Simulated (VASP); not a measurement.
# ThSi2Pt2 (P1) in VASP: single point with LDA

Aim: the single point of ThSi2Pt2 with LDA.

Everything below comes from runs of VASP 6.6.1. Logs are shortened: lines on timing, memory, paths and dates and some standing lists are left out, and cuts for length are marked.

### Step 1. The cell of the first run

The typed cell holds 5 atoms: a = 4.263 Å, b = 4.287 Å, c = 5.777 Å, α = 68.48°, β = 68.62°, γ = 89.98°.

### Step 2. Single point, LDA

The input, POSCAR:

```
ThSi2Pt2
1.0
    0.0006370000      4.2633810000      0.0112900000
    4.2865920000      0.0006370000      0.0107800000
    2.1312200000      2.1190290000     -4.9332230000
Si Pt Th
2 2 1
Direct
    0.3733290000      0.3815820000      0.2584210000
    0.6183550000      0.6113550000      0.7667290000
    0.7473610000      0.2542550000      0.5036890000
    0.2383690000      0.7367910000      0.5156180000
    0.0140900000      0.0004710000      0.9990550000
```

The input, INCAR.step1:

```
SYSTEM = ThSi2Pt2
PREC = Accurate
ENCUT = 520
EDIFF = 1E-7
ISMEAR = -1
SIGMA = 0.1
LREAL = .False.
LASPH = .True.
NELM = 100
ALGO = Normal
ISIF = 2
LWAVE = .False.
LCHARG = .True.
LMAXMIX = 6
GGA = CA
NBANDS = 28
```

The input, KPOINTS.step1:

```
Automatic mesh
0
Gamma
  5 5 4
  0.5 0.5 0
```

The input, INCAR.step2:

```
SYSTEM = ThSi2Pt2
PREC = Accurate
ENCUT = 520
EDIFF = 1E-7
ISMEAR = -5
SIGMA = 0.1
LREAL = .False.
LASPH = .True.
NELM = 100
ALGO = Normal
ISIF = 2
LWAVE = .False.
LCHARG = .False.
LMAXMIX = 6
GGA = CA
LORBIT = 11
NEDOS = 1001
ICHARG = 11
```

The input, KPOINTS.step2:

```
regular mesh
0
Gamma
  8 8 6
  0 0 0
```

Potentials or basis: VASP PAW LDA potentials, release 64 (Si, Pt, Th).

Started as:

```
$ cat potpaw_LDA.64/Si/POTCAR potpaw_LDA.64/Pt/POTCAR potpaw_LDA.64/Th/POTCAR > POTCAR
$ cp INCAR.step1 INCAR
$ cp KPOINTS.step1 KPOINTS
$ mpirun -np 1 vasp_std > vasp.out
$ cp INCAR.step2 INCAR
$ cp KPOINTS.step2 KPOINTS
$ mpirun -np 1 vasp_std > vasp.out
```

OUTCAR:

```text
SYSTEM = ThSi2Pt2
   PREC = Accurate
   ENCUT = 520
   EDIFF = 1E-7
   ISMEAR = -5
   LREAL = .False.
   LASPH = .True.
   NELM = 100
   ISIF = 2
   GGA = CA
   LORBIT = 11
   ICHARG = 11

 ion  position               nearest neighbor table
   1  0.373  0.382  0.258-   4 2.43   2 2.43   3 2.43   3 2.47   4 2.56   5 3.22   5 3.28   5 3.29
                             5 3.34
   2  0.618  0.611  0.767-   1 2.43   4 2.45   3 2.46   4 2.48   3 2.55   5 3.19   5 3.22   5 3.25
                             5 3.27
   3  0.747  0.254  0.504-   1 2.43   2 2.46   1 2.47   2 2.55   4 2.98   4 3.00   4 3.05   4 3.07
                             5 3.22   5 3.28   5 3.28   5 3.30
   4  0.238  0.737  0.516-   1 2.43   2 2.45   2 2.48   1 2.56   3 2.98   3 3.00   3 3.05   3 3.07
                             5 3.20   5 3.22   5 3.27   5 3.38
   5  0.014  0.000  0.999-   2 3.19   4 3.20   2 3.22   3 3.22   4 3.22   1 3.22   2 3.25   4 3.27
                             2 3.27   1 3.28   3 3.28   3 3.28   1 3.29   3 3.30   1 3.34   4 3.38

  LATTYP: Found a triclinic cell.
 ALAT       =     5.7765969012
 B/A-ratio  =     0.7420641730
 C/A-ratio  =     0.7380463046
 COS(alpha) =     0.0003046724
 COS(beta)  =     0.3646223246
 COS(gamma) =     0.3668460940

  Lattice vectors:

 A1 = (  -2.1312200000,  -2.1190290000,   4.9332230000)
 A2 = (  -4.2865920000,  -0.0006370000,  -0.0107800000)
 A3 = (  -0.0006370000,  -4.2633810000,  -0.0112900000)

Analysis of symmetry for initial positions (statically):
=====================================================================
 Subroutine PRICEL returns:
 Original cell was already a primitive cell.

 Routine SETGRP: Setting up the symmetry group for a
 triclinic supercell.

 Subroutine GETGRP returns: Found  1 space group operations
 (whereof  1 operations were pure point group operations)
 out of a pool of  2 trial point group operations.

The static configuration has the point symmetry C_1 .

Analysis of symmetry for dynamics (positions and initial velocities):
=====================================================================
 Subroutine PRICEL returns:
 Original cell was already a primitive cell.

 Routine SETGRP: Setting up the symmetry group for a
 triclinic supercell.

 Subroutine GETGRP returns: Found  1 space group operations
 (whereof  1 operations were pure point group operations)
 out of a pool of  2 trial point group operations.

The dynamic configuration has the point symmetry C_1 .
[... 117 lines left out ...]
   PSTRESS=    0.0 pullay stress
   NELECT =      40.0000    total number of electrons
   NUPDOWN=      -1.0000    fix difference up-down
   EMIN   =  10.00;   EMAX   =-10.00  energy-range for DOS
   EFERMI =   0.00;   METHOD = LEGACY
   ISMEAR =    -5;   SIGMA  =   0.10  broadening in eV -4-tet -1-fermi 0-gaus
   EFERMI_NEDOS =   21; number of points for ismear=-14 and -15
   IALGO  =     38    algorithm
   IMIX   =      4    mixing-type and parameters
     AMIX     =   0.40;   BMIX     =  1.00
     AMIX_MAG =   1.60;   BMIX_MAG =  1.00
  volume/ion in A,a.u.               =      18.07       121.95
  Fermi-wavevector in a.u.,A,eV,Ry     =   1.247693  2.357797 21.180691  1.556737
  Thomas-Fermi vector in A             =   2.381813
   LORBIT       =     11    0 simple, 1 ext, 2 COOP (PROOUT), +10 PAW based schemes
   GGA     = CA    functional components
   LHFCALC =     F    Hartree Fock is set to
   AEXX    =    0.0000 exact exchange contribution
   IVDW    =     0    specifies the selected vdW correction
   LEPSILON=     F    determine dielectric tensor
   LRPA    =     F    only Hartree local field effects (RPA)
 non-spin polarized calculation
 Fermi weights with tetrahedron method with Bloechl corrections
  energy-cutoff  :      520.00
  volume of cell :       90.36
 maximum number of plane-waves:      2454

 number of electron      40.0000000 magnetization

 Free energy of the ion-electron system (eV)
  ---------------------------------------------------
  ext. energy  EPLUGINS =         0.00000000
  ---------------------------------------------------
  free energy    TOTEN  =       -40.33785254 eV

  energy without entropy =      -40.33785254  energy(sigma->0) =      -40.33785254

 E-fermi :   9.7221     XC(G=0): -11.9987

 val. band max:        9.8034733562   @ k =  -0.1250   0.1250   0.5000
 cond. band min:       9.6664519350   @ k =  -0.0000  -0.3750   0.3333
 fundamental gap:     -0.1370214212
 Fermi energy:         9.7221052005

 k-point     1 :       0.0000    0.0000    0.0000
  band No.  band energies     occupation
      1     -29.8159      2.00000
      2      -7.9298      2.00000
      3      -7.7550      2.00000
      4      -7.7388      2.00000
      5      -1.7377      2.00000
      6       1.2905      2.00000
[... 637 lines left out ...]
     23      11.2925      0.00000
     24      11.5801      0.00000

 [... further k-points ...]

------------------------ aborting loop because EDIFF is reached ----------------------------------------

  FORCE on cell =-STRESS in cart. coord.  units (eV):
  Direction    XX          YY          ZZ          XY          YZ          ZX
  --------------------------------------------------------------------------------------
  -------------------------------------------------------------------------------------
  Total       -3.5388168     -3.0292322     -3.4013829     -0.0270103     -0.1754111     -0.7030066
  in kB      -62.7490284    -53.7132569    -60.3121004     -0.4789362     -3.1103262    -12.4654600
  external PRESSURE =     -58.9247952 kB  Pullay stress =       0.0000000 kB

 VOLUME and BASIS-vectors are now :
 -----------------------------------------------------------------------------
  energy-cutoff  :      520.00
  volume of cell :       90.36
      direct lattice vectors                 reciprocal lattice vectors
     0.000637000  4.263381000  0.011290000    -0.000287588  0.234289497  0.100513057
     4.286592000  0.000637000  0.010780000     0.233032751 -0.000301072  0.100544022
     2.131220000  2.119029000 -4.933223000     0.000508561  0.000535529 -0.202257498

 POSITION                                       TOTAL-FORCE (eV/Angst)
 -----------------------------------------------------------------------------------
      2.18668      2.13949     -1.26652        -0.497458     -0.012859      0.422399
      4.25509      4.26139     -3.76887         0.349094      0.002593     -0.083462
      2.16384      4.25378     -2.47363        -0.251432      0.154504      0.038507
      4.25737      2.10934     -2.53302         0.373316      0.106568      0.029038
      2.13123      2.17710     -4.92840         0.026480     -0.250806     -0.406483
 -----------------------------------------------------------------------------------
    total drift:                                0.000816     -0.003686     -0.003462

  FREE ENERGIE OF THE ION-ELECTRON SYSTEM (eV)
  ---------------------------------------------------
  free  energy   TOTEN  =       -40.3378525422 eV

  energy  without entropy=      -40.3378525422  energy(sigma->0) =      -40.33785254

 total charge

# of ion       s       p       d       f       tot
--------------------------------------------------
    1        0.732   0.887   0.000   0.000   1.618
    2        0.732   0.886   0.000   0.000   1.618
    3        0.707   0.675   8.180   0.000   9.562
    4        0.708   0.676   8.180   0.000   9.564
    5        2.096   5.818   1.006   0.359   9.279
--------------------------------------------------
tot          4.974   8.942  17.366   0.359  31.641
```

OUTCAR.step1:

```text
SYSTEM = ThSi2Pt2
   PREC = Accurate
   ENCUT = 520
   EDIFF = 1E-7
   ISMEAR = -1
   LREAL = .False.
   LASPH = .True.
[... 985 lines left out ...]
      2.16384      4.25378     -2.47363        -0.270572      0.134919      0.024194
      4.25737      2.10934     -2.53302         0.389131      0.129944      0.060628
      2.13123      2.17710     -4.92840         0.033299     -0.267750     -0.430061
 -----------------------------------------------------------------------------------
    total drift:                               -0.000009     -0.000056     -0.000018

  FREE ENERGIE OF THE ION-ELECTRON SYSTEM (eV)
  ---------------------------------------------------
  free  energy   TOTEN  =       -40.4040495379 eV

  energy  without entropy=      -40.3330952352  energy(sigma->0) =      -40.36857239
```

OSZICAR.step1:

```text
N       E                     dE             d eps       ncg     rms          rms(c)
DAV:   1     0.271303757510E+03    0.27130E+03   -0.18382E+04  2856   0.136E+03
DAV:   2    -0.103181948810E+02   -0.28162E+03   -0.26856E+03  3268   0.279E+02
DAV:   3    -0.418432107183E+02   -0.31525E+02   -0.30753E+02  4148   0.788E+01
DAV:   4    -0.430132977136E+02   -0.11701E+01   -0.11666E+01  4708   0.161E+01
DAV:   5    -0.430311167244E+02   -0.17819E-01   -0.17808E-01  4128   0.187E+00    0.383E+01
DAV:   6    -0.408667086803E+02    0.21644E+01   -0.12367E+01  3748   0.194E+01    0.231E+01
DAV:   7    -0.406533096370E+02    0.21340E+00   -0.53569E+00  4512   0.124E+01    0.151E+01
DAV:   8    -0.404017943650E+02    0.25152E+00   -0.13927E+00  3636   0.640E+00    0.573E+00
DAV:   9    -0.404086625143E+02   -0.68681E-02   -0.76147E-02  4024   0.137E+00    0.239E+00
DAV:  10    -0.404041071753E+02    0.45553E-02   -0.15724E-02  3904   0.664E-01    0.107E+00
DAV:  11    -0.404041399957E+02   -0.32820E-04   -0.15310E-03  4492   0.189E-01    0.110E-01
DAV:  12    -0.404040539479E+02    0.86048E-04   -0.68517E-04  3640   0.142E-01    0.817E-02
DAV:  13    -0.404040504350E+02    0.35128E-05   -0.40419E-05  3624   0.424E-02    0.148E-02
DAV:  14    -0.404040495954E+02    0.83962E-06   -0.74969E-06  4204   0.153E-02    0.165E-02
DAV:  15    -0.404040495379E+02    0.57511E-07   -0.68546E-07  3708   0.399E-03
   1 F= -.40404050E+02 E0= -.40368572E+02  d E =-.709543E-01
```

Wall time 6.9 min (1 thread of Intel Xeon Platinum 8259CL at 2.50GHz (Skylake/Cascade Lake), shared host); peak memory 0.58 GiB.

What came out:

- Valence electrons inside the program's atomic spheres: Si 1.62; Pt 9.56; Th 9.28

Caveat: spin-orbit coupling is left out, which moves the levels of the heavy elements.
